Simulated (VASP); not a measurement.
OSZICAR of a VASP run on CoPt (L1_0):

File OSZICAR:
```
       N       E                     dE             d eps       ncg     rms          rms(c)
DAV:   1     0.858113910609E+02    0.85811E+02   -0.74983E+03  8120   0.121E+03
DAV:   2    -0.116406584473E+02   -0.97452E+02   -0.90271E+02  8272   0.255E+02
DAV:   3    -0.146976814316E+02   -0.30570E+01   -0.29655E+01  9208   0.556E+01
DAV:   4    -0.147365437695E+02   -0.38862E-01   -0.38847E-01  9362   0.548E+00
DAV:   5    -0.147376240942E+02   -0.10803E-02   -0.10803E-02  9500   0.964E-01    0.167E+01
RMM:   6    -0.167596990960E+02   -0.20221E+01   -0.13418E+01  8384   0.513E+01    0.249E+01
RMM:   7    -0.134171240159E+02    0.33426E+01   -0.42054E+00  7898   0.266E+01    0.747E+00
RMM:   8    -0.133505436836E+02    0.66580E-01   -0.25704E-01  8461   0.569E+00    0.325E+00
RMM:   9    -0.133153255525E+02    0.35218E-01   -0.25066E-02  8345   0.200E+00    0.171E+00
RMM:  10    -0.133078925466E+02    0.74330E-02   -0.13796E-02  8618   0.109E+00    0.483E-01
RMM:  11    -0.133073231742E+02    0.56937E-03   -0.26312E-03  8704   0.534E-01    0.239E-01
RMM:  12    -0.133073663687E+02   -0.43194E-04   -0.66236E-04  9507   0.217E-01    0.166E-01
RMM:  13    -0.133073075909E+02    0.58778E-04   -0.20360E-04  8624   0.131E-01    0.505E-02
RMM:  14    -0.133072980206E+02    0.95703E-05   -0.59755E-05 10037   0.714E-02    0.324E-02
RMM:  15    -0.133073009903E+02   -0.29696E-05   -0.13945E-05  9214   0.312E-02    0.142E-02
RMM:  16    -0.133073009246E+02    0.65635E-07   -0.29335E-06  6275   0.160E-02
   1 F= -.13307301E+02 E0= -.13307022E+02  d E =-.836277E-03  mag=     2.2677
```

Problem. Which electronic solver shows in the log?

Solution. It is blocked Davidson (ALGO = Normal, or the opening steps of other solvers) and then RMM-DIIS (ALGO = Fast or VeryFast). The INCAR had ALGO = Fast.

Problem. How was spin treated?

Solution. Collinear spin (ISPIN = 2): the summary line carries one mag value, 2.27 μB in the cell.

Problem. Can the final energy be trusted as converged?

Solution. Self-consistency was reached. It stopped with EDIFF = 1E-6, NELM = 100 (PBE GGA, plane waves, VASP's PBE PAW potentials (set 64)).

The compound is CoPt in the L1_0 structure. The cell was not relaxed at this level. The run is one of a series of settings (ALGO = Fast against the base run), some of them coarse on purpose.
